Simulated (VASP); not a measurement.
# Ni5C2 in VASP: further runs, part 2 of 2

VASP 6.6.1.

### 3 Single point, PBE, collinear spin, ferromagnetic start

INCAR

```
PREC     = Accurate       # precision mode
ENCUT    = 520            # plane-wave cutoff, eV
EDIFF    = 1E-6           # SCF threshold, eV
ISMEAR   = -1             # smearing method
SIGMA    = 0.05           # smearing width, eV
LREAL    = F              # projectors in reciprocal space
LASPH    = T              # aspherical terms in the spheres
NELM     = 150            # most SCF steps
ALGO     = Normal         # electronic algorithm
ISIF     = 2              # what is computed and relaxed
LWAVE    = F              # write WAVECAR
LCHARG   = T              # write CHGCAR
ISPIN    = 2              # spin polarisation
MAGMOM   = 1 1 1 1 1 0 0  # initial moments
LORBIT   = 11             # projections on sites
LMAXMIX  = 4              # l up to which the mixer works
GGA      = PE             # functional
LELF     = T              # ELF
LVHAR    = T            
LVACPOTAV= T
```

KPOINTS

```
regular mesh
0
Gamma
  12 12 1
```

POSCAR

```
Ni5C2
1.0
    2.4920000000      0.0000000000      0.0000000000
   -1.2460000000      2.1581353062      0.0000000000
    0.0000000000      0.0000000000     24.1360000000
Ni C
5 2
Direct
    0.0000000000      0.0000000000      0.2693072589
    0.3333333333      0.6666666667      0.3535797149
    0.6666666667      0.3333333333      0.4378521710
    0.0000000000      0.0000000000      0.5221246271
    0.3333333333      0.6666666667      0.6063970832
    0.3333333333      0.6666666667      0.7306927411
    0.6666666667      0.3333333333      0.7306927411
```

Potentials or basis: VASP PAW PBE potentials, release 64 (Ni, C).

Launch:

```
cat potpaw_PBE.64/Ni/POTCAR potpaw_PBE.64/C/POTCAR > POTCAR
mpirun -np 1 vasp_std > vasp.out
```

Run time: 6 min. Hardware: 1 thread of Intel Xeon 6975P-C (Granite Rapids), shared host; peak memory 0.36 GiB.

The run converged. Its results:

```yaml
Free_energy: -44.4986 eV
Largest_force: 0.261 eV/Å
Band_gap_on_the_k_mesh: none (metal or under the smearing width)
Net_moment: 3.44 μB per cell
Site_moments: Ni +0.70, +0.71, +0.68, +0.69; C -0.00, +0.01 μB
Valence_electrons_inside_the_program's_atomic_spheres: Ni 9.16, 9.29, 9.30, 9.18; C 2.61
```

Forces in eV/Å, atoms in the order of the input:
```
Ni   0.000  0.000  0.180
Ni   0.000  0.000 -0.133
Ni   0.000  0.000  0.010
Ni   0.000  0.000  0.120
Ni   0.000  0.000 -0.261
C    0.000  0.000  0.009
C    0.000  0.000  0.077
```

Levels at points of the mesh, in eV from the Fermi level:
Spin up:
```csv
k point,band 27,band 28,band 29,band 30,band 31,band 32,band 33,band 34,band 35,band 36
"(0.00, 0.00, 0.00)",-1.27,-1.03,-1.03,-0.74,-0.74,-0.65,-0.65,-0.30,0.46,3.89
"(0.50, 0.00, 0.00)",-0.57,-0.43,-0.43,0.36,1.19,1.73,2.28,2.56,2.63,5.88
```
Spin down:
```
           k point  band 24  band 25  band 26  band 27  band 28  band 29
(0.00, 0.00, 0.00)    -0.67    -0.67    -0.56    -0.56    -0.33    -0.33
(0.50, 0.00, 0.00)     0.17     0.22     0.24     0.32     0.43     0.45
```

### 4 Single point, PBE+D3(BJ), collinear spin, ferromagnetic start

INCAR: that of step 3 with these lines changed.

```diff
@@ -17,2 +17,3 @@
 GGA      = PE             # functional
+IVDW     = 12             # dispersion correction
 LELF     = T              # ELF
```

KPOINTS is that of step 3.

POSCAR is that of step 3.

Launch:

```
cat potpaw_PBE.64/Ni/POTCAR potpaw_PBE.64/C/POTCAR > POTCAR
mpirun -np 1 vasp_std > vasp.out
```

It took 6.4 min on 1 thread of Intel Xeon 6975P-C (Granite Rapids), shared host; peak memory 0.36 GiB.

It converged, with:

```yaml
Free_energy: -46.7063 eV
Largest_force: 0.258 eV/Å
Band_gap_on_the_k_mesh: none (metal or under the smearing width)
Net_moment: 3.44 μB per cell
Site_moments: Ni +0.70, +0.71, +0.68, +0.69; C -0.00, +0.01 μB
Valence_electrons_inside_the_program's_atomic_spheres: Ni 9.16, 9.29, 9.30, 9.18; C 2.61
Dispersion_energy_per_atom: -0.315 eV
```

Forces in eV/Å, atoms in the order of the input:
```
Ni   0.000  0.000  0.258
Ni   0.000  0.000 -0.012
Ni   0.000  0.000  0.014
Ni   0.000  0.000  0.019
Ni   0.000  0.000 -0.253
C    0.000  0.000 -0.046
C    0.000  0.000  0.020
```

Levels at points of the mesh, in eV from the Fermi level:
Spin up:
```tsv
k point	band 29	band 30	band 31	band 32	band 33	band 34
(0.00, 0.00, 0.00)	-1.03	-0.74	-0.74	-0.65	-0.65	-0.30
(0.50, 0.00, 0.00)	-0.43	0.36	1.19	1.73	2.28	2.56
```
Spin down:
```tsv
k point	band 23	band 24	band 25	band 26	band 27	band 28	band 29	band 30
(0.00, 0.00, 0.00)	-1.32	-0.67	-0.67	-0.56	-0.56	-0.33	-0.33	-0.14
(0.50, 0.00, 0.00)	0.02	0.17	0.22	0.24	0.32	0.43	0.45	0.50
```

### 5 Single point, PBE+D4, collinear spin, ferromagnetic start

INCAR: that of step 4 with these lines changed.

```diff
@@ -17,3 +17,3 @@
 GGA      = PE             # functional
-IVDW     = 12             # dispersion correction
+IVDW     = 13             # dispersion correction
 LELF     = T              # ELF
```

KPOINTS is that of step 4.

POSCAR is that of step 4.

Launch:

```
cat potpaw_PBE.64/Ni/POTCAR potpaw_PBE.64/C/POTCAR > POTCAR
mpirun -np 1 vasp_std > vasp.out
```

It took 6.2 min on 1 thread of Intel Xeon 6975P-C (Granite Rapids), shared host; peak memory 0.37 GiB.

The run converged. Its results:

* Free energy: -46.7724 eV
* Largest force: 0.256 eV/Å
* Band gap on the k mesh: none (metal or under the smearing width)
* Net moment: 3.44 μB per cell
* Site moments: Ni +0.70, +0.71, +0.68, +0.69; C -0.00, +0.01 μB
* Valence electrons inside the program's atomic spheres: Ni 9.16, 9.29, 9.30, 9.18; C 2.61
* Dispersion energy per atom: -0.325 eV

Forces in eV/Å, atoms in the order of the input:
```
Ni   0.000  0.000  0.256
Ni   0.000  0.000 -0.013
Ni   0.000  0.000  0.008
Ni   0.000  0.000  0.009
Ni   0.000  0.000 -0.218
C    0.000  0.000 -0.055
C    0.000  0.000  0.015
```

Levels at points of the mesh, in eV from the Fermi level:
Spin up:
```csv
k point,band 27,band 28,band 29,band 30,band 31,band 32,band 33,band 34,band 35,band 36
"(0.00, 0.00, 0.00)",-1.27,-1.03,-1.03,-0.74,-0.74,-0.65,-0.65,-0.30,0.46,3.89
"(0.50, 0.00, 0.00)",-0.57,-0.43,-0.43,0.36,1.19,1.73,2.28,2.56,2.63,5.88
```
Spin down:
| k point | band 23 | band 24 | band 25 | band 26 | band 27 | band 28 | band 29 | band 30 |
| --- | --- | --- | --- | --- | --- | --- | --- | --- |
| (0.00, 0.00, 0.00) | -1.32 | -0.67 | -0.67 | -0.56 | -0.56 | -0.33 | -0.33 | -0.14 |
| (0.50, 0.00, 0.00) | 0.02 | 0.17 | 0.22 | 0.24 | 0.32 | 0.43 | 0.45 | 0.50 |

### 6 Single point, PBE+TS, collinear spin, ferromagnetic start

INCAR: that of step 5 with these lines changed.

```diff
@@ -17,3 +17,3 @@
 GGA      = PE             # functional
-IVDW     = 13             # dispersion correction
+IVDW     = 2              # dispersion correction
 LELF     = T              # ELF
```

KPOINTS is that of step 5.

POSCAR is that of step 5.

Potentials or basis: VASP PAW PBE potentials, release 64 (Ni, C).

Launch:

```
cat potpaw_PBE.64/Ni/POTCAR potpaw_PBE.64/C/POTCAR > POTCAR
mpirun -np 1 vasp_std > vasp.out
```

Run time: 6.8 min. Hardware: 1 thread of Intel Xeon 6975P-C (Granite Rapids), shared host; peak memory 0.37 GiB.

Results (log left out):

```
Free energy                                           : -48.3212 eV
Largest force                                         : 0.484 eV/Å
Band gap on the k mesh                                : none (metal or under the smearing width)
Net moment                                            : 3.44 μB per cell
Site moments                                          : Ni +0.70, +0.71, +0.68, +0.69; C -0.00, +0.01 μB
Valence electrons inside the program's atomic spheres : Ni 9.16, 9.29, 9.30, 9.18; C 2.61
Hirshfeld charges                                     : Ni -0.01, +0.00, -0.00, +0.01; C -0.00 e
Dispersion energy per atom                            : -0.546 eV
```

Forces in eV/Å, atoms in the order of the input:
```
Ni   0.000  0.000  0.453
Ni   0.000  0.000  0.105
Ni   0.000  0.000  0.019
Ni   0.000  0.000 -0.065
Ni   0.000  0.000 -0.484
C    0.000  0.000 -0.070
C    0.000  0.000  0.042
```

Levels at points of the mesh, in eV from the Fermi level:
Spin up:
| k point | band 27 | band 28 | band 29 | band 30 | band 31 | band 32 | band 33 | band 34 | band 35 | band 36 |
| --- | --- | --- | --- | --- | --- | --- | --- | --- | --- | --- |
| (0.00, 0.00, 0.00) | -1.27 | -1.03 | -1.03 | -0.74 | -0.74 | -0.65 | -0.65 | -0.30 | 0.46 | 3.89 |
| (0.50, 0.00, 0.00) | -0.57 | -0.43 | -0.43 | 0.36 | 1.19 | 1.73 | 2.28 | 2.56 | 2.63 | 5.88 |
Spin down:
```csv
k point,band 23,band 24,band 25,band 26,band 27,band 28,band 29,band 30
"(0.00, 0.00, 0.00)",-1.32,-0.67,-0.67,-0.56,-0.56,-0.33,-0.33,-0.14
"(0.50, 0.00, 0.00)",0.02,0.17,0.22,0.24,0.32,0.43,0.45,0.50
```

Caveat: atom-pairwise D2, TS and ULG terms overbind metals.

### 7 Overview

| level | potentials or basis | gap on the mesh (eV) | moment (μB) | largest force (eV/Å) |
| --- | --- | --- | --- | --- |
| LDA | VASP PAW LDA potentials, release 64 (Ni, C) | none | 3.21 | 0.73 |
| PBE | VASP PAW PBE potentials, release 64 (Ni, C) | none | 3.44 | 0.26 |
| PBE+D3(BJ) | VASP PAW PBE potentials, release 64 (Ni, C) | none | 3.44 | 0.26 |
| PBE+D4 | VASP PAW PBE potentials, release 64 (Ni, C) | none | 3.44 | 0.26 |
| PBE+TS | VASP PAW PBE potentials, release 64 (Ni, C) | none | 3.44 | 0.48 |

Alike in all rows: task single point; spin collinear, ferromagnetic start; cell as given; k mesh 12 × 12 × 1; cutoff (eV) 520; smearing fermi-dirac 0.05 eV.

Caveats: atom-pairwise D2, TS and ULG terms overbind metals (some runs).

Absolute energies hang on the potentials; compare differences alone.
